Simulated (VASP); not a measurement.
# Si2Rh2S in VASP: a series of runs

The runs below take Si2Rh2S through single point, molecular dynamics, with PBE.

Program: VASP 6.6.1. These are calculated values, not measurements. Logs are shortened: lines on timing, memory, paths and dates and some standing lists are left out, and cuts for length are marked.

## Step 1: The slab as given

The cell holds a slab with vacuum, 5 atoms: a = 3.908 Å, b = 4.025 Å, c = 17.038 Å, α = 90.00°, β = 90.00°, γ = 89.65°.

The cell was built by a generator and needn't be a form met in nature.

## Step 2: Single point, PBE

File INCAR:

```
  PREC = Accurate
  ENCUT = 520
  EDIFF = 1E-6
  ISMEAR = 1
  SIGMA = 0.15
  LREAL = F
  LASPH = T
  NELM = 100
  ALGO = Normal
  ISIF = 2
  LWAVE = F
  LCHARG = F
  GGA = PE
  NBANDS = 30
```

File KPOINTS:

```
regular mesh
0
Gamma
  4 4 1
```

File POSCAR:

```
Si2Rh2S
1.0
   -3.9079710000      0.0000000000      0.0000000000
   -0.0242610000      4.0245590000      0.0000000000
    0.0000000000      0.0000000000    -17.0380400000
S Si Rh
1 2 2
Direct
    0.2414145917      0.7610888547      0.8241821829
    0.8197838047      0.1739691231      0.7674359844
    0.8061226198      0.1994220982      0.8966369371
    0.2736817984      0.2409821797      0.9721319471
    0.7681269678      0.7561141482      0.9666930586
```

Potentials or basis: VASP PAW PBE potentials, release 64 (S, Si, Rh_pv).

On the command line:

```sh
> cat potpaw_PBE.64/S/POTCAR potpaw_PBE.64/Si/POTCAR potpaw_PBE.64/Rh_pv/POTCAR > POTCAR
> mpirun -np 1 vasp_std > vasp.out
```

OUTCAR:

```text
PREC = Accurate
   ENCUT = 520
   EDIFF = 1E-6
   ISMEAR = 1
   LREAL = F
   LASPH = T
   NELM = 100
   ISIF = 2
   GGA = PE

 ion  position               nearest neighbor table
   1  0.241  0.761  0.824-   2 2.53   3 2.74   5 3.05
   2  0.820  0.174  0.767-   3 2.20   1 2.53
   3  0.806  0.199  0.897-   5 2.15   2 2.20   4 2.24   4 2.45   5 2.54   1 2.74
   4  0.274  0.241  0.972-   3 2.24   3 2.45   5 2.74   5 2.79   5 2.84   5 2.86
   5  0.768  0.756  0.967-   3 2.15   3 2.54   4 2.74   4 2.79   4 2.84   4 2.86   1 3.05

  LATTYP: Found a simple monoclinic cell.
 ALAT       =     3.9079710000
 B/A-ratio  =     4.3598174091
 C/A-ratio  =     1.0298520959
 COS(beta)  =    -0.0060281286

  Lattice vectors:

 A1 = (  -3.9079710000,   0.0000000000,   0.0000000000)
 A2 = (   0.0000000000,   0.0000000000, -17.0380400000)
 A3 = (   0.0242610000,  -4.0245590000,   0.0000000000)

Analysis of symmetry for initial positions (statically):
=====================================================================
 Subroutine PRICEL returns:
 Original cell was already a primitive cell.

 Routine SETGRP: Setting up the symmetry group for a
 simple monoclinic supercell.

 Subroutine GETGRP returns: Found  1 space group operations
 (whereof  1 operations were pure point group operations)
 out of a pool of  4 trial point group operations.

The static configuration has the point symmetry C_1 .

Analysis of symmetry for dynamics (positions and initial velocities):
=====================================================================
 Subroutine PRICEL returns:
 Original cell was already a primitive cell.

 Routine SETGRP: Setting up the symmetry group for a
 simple monoclinic supercell.

 Subroutine GETGRP returns: Found  1 space group operations
 (whereof  1 operations were pure point group operations)
 out of a pool of  4 trial point group operations.

The dynamic configuration has the point symmetry C_1 .

 Subroutine INISYM returns: Found  1 space group operations
 (whereof  1 operations are pure point group operations),
 and found     1 'primitive' translations

----------------------------------------------------------------------------------------

                                     Primitive cell

  volume of cell :     267.9719

  direct lattice vectors                    reciprocal lattice vectors
    -3.907971000  0.000000000  0.000000000    -0.255887262 -0.001542549  0.000000000
    -0.024261000  4.024559000  0.000000000     0.000000000  0.248474429  0.000000000
     0.000000000  0.000000000-17.038040000     0.000000000  0.000000000 -0.058692197

  length of vectors
     3.907971000  4.024632125 17.038040000     0.255891912  0.248474429  0.058692197

  position of ions in fractional coordinates (direct lattice)
     0.241414592  0.761088855  0.824182183
     0.819783805  0.173969123  0.767435984
     0.806122620  0.199422098  0.896636937
     0.273681798  0.240982180  0.972131947
     0.768126968  0.756114148  0.966693059

  ion indices of the primitive-cell ions
   primitive index   ion index
                 1           1
                 2           2
                 3           3
                 4           4
                 5           5

----------------------------------------------------------------------------------------

 KPOINTS: regular mesh

Automatic generation of k-mesh.
 Grid dimensions read from file:
 generate k-points for:    4    4    1

 Generating k-lattice:

  Cartesian coordinates                     Fractional coordinates (reciprocal lattice)
    -0.063971816 -0.000385637  0.000000000     0.250000000  0.000000000  0.000000000
     0.000000000  0.062118607  0.000000000     0.000000000  0.250000000  0.000000000
     0.000000000  0.000000000 -0.058692197     0.000000000  0.000000000  1.000000000

  Length of vectors
     0.063972978  0.062118607  0.058692197

  Shift w.r.t. Gamma in fractional coordinates (k-lattice)
     0.000000000  0.000000000  0.000000000

 Subroutine IBZKPT returns following result:
 ===========================================

 Found     10 irreducible k-points:

 Following reciprocal coordinates:
            Coordinates               Weight
  0.000000  0.000000  0.000000      1.000000
  0.250000  0.000000  0.000000      2.000000
  0.500000  0.000000  0.000000      1.000000
  0.000000  0.250000  0.000000      2.000000
  0.250000  0.250000  0.000000      2.000000
  0.500000  0.250000  0.000000      2.000000
 -0.250000  0.250000  0.000000      2.000000
  0.000000  0.500000  0.000000      1.000000
  0.250000  0.500000  0.000000      2.000000
  0.500000  0.500000  0.000000      1.000000
   k-points           NKPTS =     10   k-points in BZ     NKDIM =     10   number of bands    NBANDS=     30
   number of dos      NEDOS =    301   number of ions     NIONS =      5
   total plane-waves  NPLWV = 115200
   dimension x,y,z NGX =    30 NGY =   30 NGZ =  128
   dimension x,y,z NGXF=    60 NGYF=   60 NGZF=  256
   ions per type =               1   2   2
   NGX,Y,Z   is equivalent  to a cutoff of  12.76, 12.39, 12.49 a.u.
   NGXF,Y,Z  is equivalent  to a cutoff of  25.52, 24.78, 24.98 a.u.
 SYSTEM =  unknown system
   PREC   = accura    normal or accurate (medium, high low for compatibility)
   ISTART =      0    job   : 0-new  1-cont  2-samecut
   ICHARG =      2    charge: 1-file 2-atom 10-const
   ISPIN  =      1    spin polarized calculation?
   LNONCOLLINEAR =      F non collinear calculations
   LSORBIT =      F    spin-orbit coupling
   LASPH  =      T    aspherical Exc in radial PAW
   ENCUT  =  520.0 eV  38.22 Ry    6.18 a.u.   7.27  7.48 31.68*2*pi/ulx,y,z
   NELM   =    100;   NELMIN=  2; NELMDL= -5     # of ELM steps
   EDIFF  = 0.1E-05   stopping-criterion for ELM
   LREAL  =      F    real-space projection
[... 7 lines left out ...]
   TEBEG  =    0.0;   TEEND  =   0.0 temperature during run
   PSTRESS=    0.0 pullay stress
   NELECT =      44.0000    total number of electrons
   NUPDOWN=      -1.0000    fix difference up-down
   EMIN   =  10.00;   EMAX   =-10.00  energy-range for DOS
   EFERMI =   0.00;   METHOD = LEGACY
   ISMEAR =     1;   SIGMA  =   0.15  broadening in eV -4-tet -1-fermi 0-gaus
   EFERMI_NEDOS =   21; number of points for ismear=-14 and -15
   IALGO  =     38    algorithm
   IMIX   =      4    mixing-type and parameters
     AMIX     =   0.40;   BMIX     =  1.00
     AMIX_MAG =   1.60;   BMIX_MAG =  1.00
  volume/ion in A,a.u.               =      53.59       361.67
  Fermi-wavevector in a.u.,A,eV,Ry     =   0.896457  1.694057 10.934112  0.803635
  Thomas-Fermi vector in A             =   2.018917
   LORBIT       =      0    0 simple, 1 ext, 2 COOP (PROOUT), +10 PAW based schemes
   GGA     = PE    functional components
   LHFCALC =     F    Hartree Fock is set to
   AEXX    =    0.0000 exact exchange contribution
   IVDW    =     0    specifies the selected vdW correction
   LEPSILON=     F    determine dielectric tensor
   LRPA    =     F    only Hartree local field effects (RPA)
 non-spin polarized calculation
 Methfessel and Paxton  Order N= 1 SIGMA  =   0.15
  energy-cutoff  :      520.00
  volume of cell :      267.97
 maximum number of plane-waves:      7265
 NGX is ok and might be reduce to    30
   NGX = 15   NGY = 15   NGZ = 63

 number of electron      44.0000003 magnetization

 Free energy of the ion-electron system (eV)
  ---------------------------------------------------
  ext. energy  EPLUGINS =         0.00000000
  ---------------------------------------------------
  free energy    TOTEN  =       -25.70373046 eV

  energy without entropy =      -25.70245702  energy(sigma->0) =      -25.70330598

 E-fermi :  -1.2132     XC(G=0):  -4.5360

 val. band max:       -1.2165256685   @ k =   0.0000   0.0000   0.0000
 cond. band min:      -1.1005574464   @ k =   0.2500   0.0000   0.0000
 fundamental gap:      0.1159682221
 Fermi energy:        -1.2131797740

 k-point     1 :       0.0000    0.0000    0.0000
  band No.  band energies     occupation
      1     -47.0119      2.00000
      2     -46.9198      2.00000
      3     -46.5921      2.00000
      4     -46.5518      2.00000
      5     -46.4058      2.00000
      6     -46.3151      2.00000
[... 22 lines left out ...]
     29       3.4450      0.00000
     30       4.2610      0.00000

 k-point     2 :       0.2500    0.0000    0.0000
  band No.  band energies     occupation
      1     -46.9990      2.00000
      2     -46.8996      2.00000
      3     -46.6184      2.00000
      4     -46.5645      2.00000
      5     -46.4019      2.00000
      6     -46.3195      2.00000
[... 22 lines left out ...]
     29       3.7863      0.00000
     30       4.4961      0.00000

 k-point     3 :       0.5000    0.0000    0.0000
  band No.  band energies     occupation
      1     -46.9854      2.00000
      2     -46.8744      2.00000
      3     -46.6493      2.00000
      4     -46.5783      2.00000
      5     -46.3975      2.00000
      6     -46.3244      2.00000
[... 22 lines left out ...]
     29       3.8787      0.00000
     30       4.7777      0.00000

 k-point     4 :       0.0000    0.2500    0.0000
  band No.  band energies     occupation
      1     -46.9985      2.00000
      2     -46.9002      2.00000
      3     -46.6113      2.00000
      4     -46.5699      2.00000
      5     -46.4019      2.00000
      6     -46.3196      2.00000
[... 22 lines left out ...]
     29       3.7491      0.00000
     30       4.4379      0.00000

 k-point     5 :       0.2500    0.2500    0.0000
  band No.  band energies     occupation
      1     -47.0298      2.00000
      2     -46.8533      2.00000
      3     -46.6788      2.00000
      4     -46.5218      2.00000
      5     -46.3996      2.00000
      6     -46.3224      2.00000
[... 22 lines left out ...]
     29       3.9960      0.00000
     30       4.8197      0.00000

 k-point     6 :       0.5000    0.2500    0.0000
  band No.  band energies     occupation
      1     -47.0474      2.00000
      2     -46.8141      2.00000
      3     -46.7170      2.00000
      4     -46.5115      2.00000
      5     -46.3960      2.00000
      6     -46.3241      2.00000
[... 22 lines left out ...]
     29       3.7958      0.00000
     30       5.1694      0.00000

 k-point     7 :      -0.2500    0.2500    0.0000
  band No.  band energies     occupation
      1     -47.0288      2.00000
      2     -46.8513      2.00000
      3     -46.6709      2.00000
      4     -46.5354      2.00000
      5     -46.3985      2.00000
      6     -46.3211      2.00000
[... 22 lines left out ...]
     29       4.0141      0.00000
     30       4.8070      0.00000

 k-point     8 :       0.0000    0.5000    0.0000
  band No.  band energies     occupation
      1     -46.9839      2.00000
      2     -46.8773      2.00000
      3     -46.6338      2.00000
      4     -46.5894      2.00000
      5     -46.3975      2.00000
      6     -46.3245      2.00000
[... 22 lines left out ...]
     29       4.0094      0.00000
     30       4.7747      0.00000

 k-point     9 :       0.2500    0.5000    0.0000
  band No.  band energies     occupation
      1     -47.0470      2.00000
      2     -46.8162      2.00000
      3     -46.7127      2.00000
      4     -46.5126      2.00000
      5     -46.3959      2.00000
      6     -46.3242      2.00000
[... 22 lines left out ...]
     29       3.6661      0.00000
     30       5.1193      0.00000

 k-point    10 :       0.5000    0.5000    0.0000
  band No.  band energies     occupation
      1     -47.0869      2.00000
      2     -46.7766      2.00000
      3     -46.7552      2.00000
      4     -46.4745      2.00000
      5     -46.3939      2.00000
      6     -46.3238      2.00000
[... 22 lines left out ...]
     29       4.2233      0.00000
     30       4.4363      0.00000

------------------------ aborting loop because EDIFF is reached ----------------------------------------

  FORCE on cell =-STRESS in cart. coord.  units (eV):
  Direction    XX          YY          ZZ          XY          YZ          ZX
  --------------------------------------------------------------------------------------
  -------------------------------------------------------------------------------------
  Total       -5.2786823     -2.8772520      4.8026032     -0.5395083      1.3484672      0.5626551
  in kB      -31.5607155    -17.2028032     28.7142859     -3.2256666      8.0623508      3.3640588
  external PRESSURE =      -6.6830776 kB  Pullay stress =       0.0000000 kB

 VOLUME and BASIS-vectors are now :
 -----------------------------------------------------------------------------
  energy-cutoff  :      520.00
  volume of cell :      267.97
      direct lattice vectors                 reciprocal lattice vectors
    -3.907971000  0.000000000  0.000000000    -0.255887262 -0.001542549  0.000000000
    -0.024261000  4.024559000  0.000000000     0.000000000  0.248474429  0.000000000
     0.000000000  0.000000000-17.038040000     0.000000000  0.000000000 -0.058692197

 POSITION                                       TOTAL-FORCE (eV/Angst)
 -----------------------------------------------------------------------------------
     -0.96191      3.06305    -14.04245         0.365239      0.357038      0.705617
     -3.20791      0.70015    -13.07560        -0.418628     -0.560020      1.075550
     -3.15514      0.80259    -15.27694         0.853335      2.010317     -0.497370
     -1.07539      0.96985    -16.56322        -0.840616      0.184952     -0.656467
     -3.02016      3.04303    -16.47056         0.040671     -1.992287     -0.627331
 -----------------------------------------------------------------------------------
    total drift:                                0.000177      0.000173      0.000261

  FREE ENERGIE OF THE ION-ELECTRON SYSTEM (eV)
  ---------------------------------------------------
  free  energy   TOTEN  =       -25.7037304626 eV

  energy  without entropy=      -25.7024570207  energy(sigma->0) =      -25.70330598
```

It took 69 s on 1 thread of AMD EPYC 9R45 (Zen 5), shared host; peak memory 0.33 GiB.

Results:

- Free energy: -25.7037 eV
- Largest force: 2.240 eV/Å
- Band gap on the k mesh: none (metal or under the smearing width)

Forces on the atoms (eV/Å):
```
S    0.365  0.357  0.706
Si  -0.419 -0.560  1.076
Si   0.853  2.010 -0.497
Rh  -0.841  0.185 -0.656
Rh   0.041 -1.992 -0.627
```

Levels at points of the mesh, in eV from the Fermi level:
| k point | band 19 | band 20 | band 21 | band 22 | band 23 | band 24 | band 25 | band 26 |
| --- | --- | --- | --- | --- | --- | --- | --- | --- |
| (0.00, 0.00, 0.00) | -0.32 | -0.28 | 0.00 | 0.20 | 1.36 | 1.72 | 2.36 | 3.27 |
| (0.50, 0.00, 0.00) | -1.04 | -0.74 | -0.60 | -0.57 | -0.31 | 0.35 | 1.76 | 2.24 |
| (0.00, 0.50, 0.00) | -0.94 | -0.72 | -0.67 | -0.53 | -0.29 | 0.22 | 1.82 | 2.34 |
| (0.50, 0.50, 0.00) | -0.83 | -0.64 | -0.39 | -0.29 | 0.21 | 2.02 | 2.32 | 2.91 |

Caveat: the k mesh is coarse (spacing up to 0.40 Å⁻¹), so the values aren't converged.

## Step 3: Single point, PBE

File INCAR:

```
SYSTEM = Si2Rh2S
  PREC = Accurate
  ENCUT = 520
  EDIFF = 1E-6
  ISMEAR = 1
  SIGMA = 0.15
  LREAL = .False.
  LASPH = .True.
  NELM = 100
  ALGO = Normal
  ISIF = 2
  LWAVE = .False.
  LCHARG = .True.
  GGA = PE
  LELF = .True.
  LVHAR = .True.
  NBANDS = 30
```

File KPOINTS:

```
Automatic mesh
0
Gamma
  4 4 1
  0 0 0
```

File POSCAR:

```
Si2Rh2S
1.0
   -3.9079710000      0.0000000000      0.0000000000
   -0.0242610000      4.0245590000      0.0000000000
    0.0000000000      0.0000000000    -17.0380400000
S Si Rh
1 2 2
Direct
    0.2337147350      0.7555168156      0.8213269836
    0.8158769551      0.1717785725      0.7629030687
    0.7896962674      0.2668846450      0.8903393818
    0.2723248988      0.2410532433      0.9731935716
    0.7774319994      0.7399650496      0.9694768295
```

Potentials or basis: VASP PAW PBE potentials, release 64 (S, Si, Rh_pv).

On the command line:

```sh
> cat potpaw_PBE.64/S/POTCAR potpaw_PBE.64/Si/POTCAR potpaw_PBE.64/Rh_pv/POTCAR > POTCAR
> mpirun -np 1 vasp_std > vasp.out
```

Run time: 71 s. Hardware: 1 thread of AMD EPYC 9R45 (Zen 5), shared host; peak memory 0.33 GiB.

Results (log left out):

| Quantity | Value |
| --- | --- |
| Free energy | -25.9033 eV |
| Largest force | 2.515 eV/Å |
| Band gap on the k mesh | none (metal or under the smearing width) |

Forces on the atoms (eV/Å):
```
S    0.486  0.605  0.722
Si  -0.477 -0.864  1.035
Si   0.439 -0.025 -2.476
Rh  -0.290 -0.047  0.174
Rh  -0.159  0.331  0.546
```

Levels at points of the mesh, in eV from the Fermi level:
```
           k point  band 19  band 20  band 21  band 22  band 23  band 24  band 25  band 26
(0.00, 0.00, 0.00)    -0.29    -0.20     0.00     0.33     1.41     1.43     2.46     3.23
(0.50, 0.00, 0.00)    -1.08    -0.86    -0.69    -0.56    -0.36     0.31     1.60     1.99
(0.00, 0.50, 0.00)    -0.99    -0.78    -0.67    -0.53    -0.25     0.15     1.69     2.11
(0.50, 0.50, 0.00)    -0.70    -0.51    -0.48    -0.20     0.25     1.94     2.08     2.97
```

Caveat: the k mesh is coarse (spacing up to 0.40 Å⁻¹), so the values aren't converged.

(Continued in part 2 of 2.)
